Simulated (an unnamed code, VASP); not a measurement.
# TePtSe: VASP beside the unnamed code, part 3 of 3

Wanted: the spread between two codes on one cell, functional and k mesh. The cell is taken from a series of runs on this material, whose earlier steps may have relaxed, scaled, displaced or heated it; both programs get it as it stands.

VASP 6.6.1 and the unnamed code.

So far: Set-up; the unnamed code: zone-centre phonons, PBEsol, pair 1; VASP: zone-centre phonons, PBEsol, pair 1; Differences.

### 5. The unnamed code: zone-centre phonons, PBEsol, pair 2

Level of this step: the unnamed code beside VASP: Kohn-Sham DFT, plane waves, PBEsol (unnamed code).

Second derivatives magnify differences that forces hide, and they need a tight electronic threshold.

The cell is taken from a series of runs on this material, whose earlier steps may have relaxed, scaled, displaced or heated it; both programs get it as it stands.

input.yaml reads:

```yaml
crystal:
  lattice:
    - [3.8405849639, 0.0, 0.0]
    - [-1.9202924819, 3.45908591, 0.0]
    - [0.0, 0.0, 30.0]
  atoms:
    - { symbol: Pt, position: [-0.0006889971, -0.0013779942, 0.3334646985] }
    - { symbol: Se, position: [0.3301270602, 0.6602541204, 0.3747080958] }
    - { symbol: Te, position: [0.6705619369, 0.3411238737, 0.2884938724] }
  periodic: [true, true, false]
kpoints:
  mp_grid: { grid: [9, 9, 1] }
hamiltonian:
  xc: pbesol
  pseudopotentials: { kind: paw, paw: { folder: soft_1 }, xc_functional: pbe }
scf:
  occupations: { method: fixed }
output:
  eigenvalues: true
phonons:
  method: dfpt
```

On the command line:

```sh
$ dft run input.yaml --threads 4 --pin off --max-ram 16384MiB --backend cpu --events-out ev --progress --plain --runs-dir out
```

Numbers of over 12 decimals in the logs are rounded to 6 here.

What it wrote:

```text
[...]
Crystal: 3 atoms, lattice volume = 398.547 Å³
Basis set: ecut = 420 eV, 7869 PW (Γ), exchange–correlation on 54×54×432 points (8 copies of the dense FFT grid, shifted against one another)
Bands: 30, of which v1, the nominal top of the filled ones, is band 25 counted from 1 (24 counted from 0)
Symmetry: 2 space group operations
k-points: 25 of 81 (time reversal used)
[...]
k-point 24: bands = [... 21 lower, -7.8581, -7.2005, -6.9150, -5.6995, -4.1580, -3.3612, -0.3317 (-0.3317°), 0.6806, ... 1 higher]
  ° read free of the cell's end (the report's vacuum.weakly_bound_levels)
[...]
ASR residual: 2.327e-4 → 0.000e0 eV/Å²; symmetrization residual: 5.920e-5 eV/Å²
  ASR residual per site (eV/Å²): 2.33e-4 7.15e-5 3.46e-5
  Γ frequencies (cm⁻¹): 0.00 0.00 0.00 146.20 151.65 170.11 183.28 191.36 204.70
[...]
[key lines of the parts left out:]
SCF converged after 14 iterations
Free energy (F): -24712.100987 eV
Fermi energy:    -5.252181 eV
```

It took 2.1 min on 4 threads of Arm Neoverse V1, shared host; peak memory 1.5 GiB.

### 6. VASP: zone-centre phonons, PBEsol, pair 2

The same cell, functional and mesh now go to VASP, with its own data sets.

INCAR reads:

```
SYSTEM = TePtSe
PREC = Accurate
ENCUT = 500
EDIFF = 1E-08
NELM = 120
ISMEAR = 0
SIGMA = 0.01
LREAL = .FALSE.
ALGO = Normal
GGA = PS
NBANDS = 17
LASPH = .TRUE.
LORBIT = 11
LWAVE = .FALSE.
LCHARG = .FALSE.
ISIF = 2
IBRION = 8
GGA_COMPAT = .FALSE.
EFERMI = MIDGAP
NELMDL = -8
KPAR = 2
```

POSCAR reads:

```
TePtSe
1.0
    3.8405849639      0.0000000000      0.0000000000
   -1.9202924819      3.4590859100      0.0000000000
    0.0000000000      0.0000000000     30.0000000000
Pt Se Te
1 1 1
Direct
    0.9993110029      0.9986220058      0.3334646985
    0.3301270602      0.6602541204      0.3747080958
    0.6705619368      0.3411238737      0.2884938724
```

KPOINTS reads:

```
Automatic mesh
0
Gamma
9 9 1
0 0 0
```

Potentials, in the order of the species: Pt, Se and Te (PBE family, release 64).

On the command line:

```sh
$ mpirun -np 2 vasp_std
```

What it wrote:

```text
[banner, memory and clock lines left out]
running    2 mpi-ranks, on    1 nodes
[...]
[... a notice as in an earlier step ...]

 LDA part: xc-table for (Slater+PW92), standard interpolation
 POSCAR, INCAR and KPOINTS ok, starting setup
[...]
entering main loop
       N       E                     dE             d eps       ncg     rms          rms(c)
DAV:   1     0.167472688247E+03    0.16747E+03   -0.63283E+03   850   0.855E+02
DAV:   2     0.340639110703E+01   -0.16407E+03   -0.15698E+03  1453   0.150E+02
DAV:   3    -0.157188430275E+02   -0.19125E+02   -0.18845E+02  1098   0.654E+01
DAV:   4    -0.160338898099E+02   -0.31505E+00   -0.31456E+00  1123   0.102E+01
[...]
DAV:  30    -0.152546548821E+02   -0.30665E-07    0.38481E-10   891   0.431E-05    0.116E-05
DAV:  31    -0.152546548986E+02   -0.16418E-07    0.47401E-10   862   0.232E-05    0.102E-05
DAV:  32    -0.152546549021E+02   -0.35798E-08    0.54788E-10   924   0.138E-05
   1 F= -.15254655E+02 E0= -.15254655E+02  d E =0.000000E+00
[...]
RMM:   6    -0.414503533264E-01    0.40313E-05   -0.28021E-07  1517   0.290E-03    0.265E-03
RMM:   7    -0.414478606344E-01    0.24927E-05   -0.68772E-08  1520   0.141E-03    0.102E-03
RMM:   8    -0.414478646678E-01   -0.40334E-08   -0.13523E-09  1542   0.605E-04    0.421E-04
 first order change of Fermi-energy   0.56344E+00
 force on displaced ion       3 direction 2 :  -0.000  -8.148   0.190
 Linear response progress:
  Degree of freedom:   9/  9
       N       E                     dE             d eps       ncg     rms          rms(c)
RMM:   1    -0.768637991580E-01   -0.76864E-01    0.26584E-02  2002   0.103E+00
RMM:   2    -0.757240886661E-01    0.11397E-02   -0.14674E-03  1396   0.211E-01    0.146E-01
RMM:   3    -0.755237953065E-01    0.20029E-03   -0.13122E-04  1474   0.586E-02    0.993E-02
RMM:   4    -0.753817378936E-01    0.14206E-03   -0.11124E-04  1538   0.500E-02    0.195E-02
[...]
RMM:  18    -0.754217163150E-01   -0.18669E-07   -0.32763E-08  1623   0.287E-05    0.736E-06
RMM:  19    -0.754217290529E-01   -0.12738E-07   -0.33484E-08  1543   0.173E-05    0.299E-06
RMM:  20    -0.754217348344E-01   -0.57815E-08    0.11551E-08  1498   0.119E-05    0.191E-06
 first order change of Fermi-energy   0.22606E+00
 force on displaced ion       3 direction 3 :   0.000   0.189  -9.684
 Linear response finished
```

OUTCAR, selected parts (step 6):

```text
  Total       -0.5859593     -2.1777012     -0.0122689     -0.0000000      0.0011333      0.0000000
  in kB       -2.3555809     -8.7544506     -0.0493215     -0.0000000      0.0045558      0.0000000
  external PRESSURE =      -3.7197843 kB  Pullay stress =       0.0000000 kB

 POSITION                                       TOTAL-FORCE (eV/Angst)
 -----------------------------------------------------------------------------------
      1.92029      3.45432     10.00394         0.000000      0.001992     -0.002868
      0.00000      2.28388     11.24124        -0.000000     -0.000422      0.002562
      1.92029      1.17998      8.65482        -0.000000     -0.001570      0.000306
 -----------------------------------------------------------------------------------
    total drift:                                0.000000     -0.000189     -0.000186

[... 1 part as in an earlier step ...]

[... 1 further part left out ...]
```

### 7. Side by side

What differs besides the data sets and the points named for the pairs above, as far as they apply: the data sets hold 50 valence electrons in the unnamed code (on its PAW soft_1 files) and 22 in VASP. Total energies have different zeros and are not compared.

Both answers:

```tsv
quantity	unnamed code	VASP	difference
optical mode 1 (cm⁻¹)	146.2	146.3	-0.05 %
optical mode 2 (cm⁻¹)	151.7	151.8	-0.08 %
optical mode 3 (cm⁻¹)	170.1	170.6	-0.29 %
optical mode 4 (cm⁻¹)	183.3	183.7	-0.22 %
optical mode 5 (cm⁻¹)	191.4	191.8	-0.23 %
optical mode 6 (cm⁻¹)	204.7	205.1	-0.19 %
```

Modes are paired by rising frequency, not by their patterns, so a pair may set unlike modes beside each other; they are those without the splitting of longitudinal modes. Where the cell holds vacuum, a pressure given here is an average over it and none of the material.

### 8. What came out

```
r.m.s. difference of the optical zone-centre modes, each program's sorted by frequency (zone-centre phonons, PBEsol, pair 1) : 0.38 cm⁻¹
r.m.s. difference of the optical zone-centre modes, each program's sorted by frequency (zone-centre phonons, PBEsol, pair 2) : 0.36 cm⁻¹
```

In words: The r.m.s. difference of the optical zone-centre modes, each program's sorted by frequency is 0.38 cm⁻¹ (zone-centre phonons, PBEsol, pair 1). The data sets hold unlike numbers of valence electrons (50 in the unnamed code and 22 in VASP), so part of the differences may come from the potentials. How closely two codes agree says nothing of how well the functional describes the real material.

[Lines on the potential files, build, host, timing and source positions are cut from VASP's logs without a mark.]

[Logs are printed without paths, hosts, clocks, repeated set-up lines and the standing remarks that a program may print on its own settings, such as how far it seeks lower states.]

[Hosts, paths, dates, database ids (printed as entryN), source tags and the programs' standing remarks are cut or masked in the printed files.]

[VASP runs that did not converge can be left out without a line of their own.]
